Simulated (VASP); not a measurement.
Consider the following.

```
Ge
1.0
    0.00000     2.57088     2.57088
    2.57088     0.00000     2.57088
    2.57088     2.57088     0.00000
Ge
2
Direct
  0.00000   0.00000   0.00000
  0.25000   0.25000   0.25000
```

Computed with PBE GGA, VASP's PBE PAW potentials (set 64) (plane waves; VASP). Settings: 500 eV cut-off, 9×9×9 Γ-centred mesh, Gaussian smearing of 0.050 eV, potentials Ge_d.

The ions, cell shape and volume are relaxed at an external pressure of 45.0 GPa, starting from a cell already close to the relaxed one.

Result: 
```
Ge
1.0
    0.00000     2.56981     2.56981
    2.56981     0.00000     2.56981
    2.56981     2.56981     0.00000
Ge
2
Direct
  0.00000   0.00000   0.00000
  0.25000   0.25000   0.25000
```
Space group Fd-3m (227), at a tolerance of 0.03 Å.

The starting cell was already nearly relaxed at this pressure, so the small changes over the 3 ionic steps are of the size of numerical residue and carry no physical meaning.

| step | E(σ→0) (eV) | max force (eV/Å) | pressure (GPa) | volume (Å³) |
|---|---|---|---|---|
| 1 | -7.6257 | 0.000 | 44.60 | 33.98 |
| 2 | -7.5662 | 0.000 | 46.31 | 33.77 |
| 3 | -7.6138 | 0.000 | 45.12 | 33.94 |

The crystal is elemental Ge in the diamond structure. This run relaxes it under an external pressure of 45 GPa, where the phase is hypothetical: real germanium turns into the metallic β-tin structure at a far lower pressure. Symmetry was kept, so distortions that lower it aren't found.
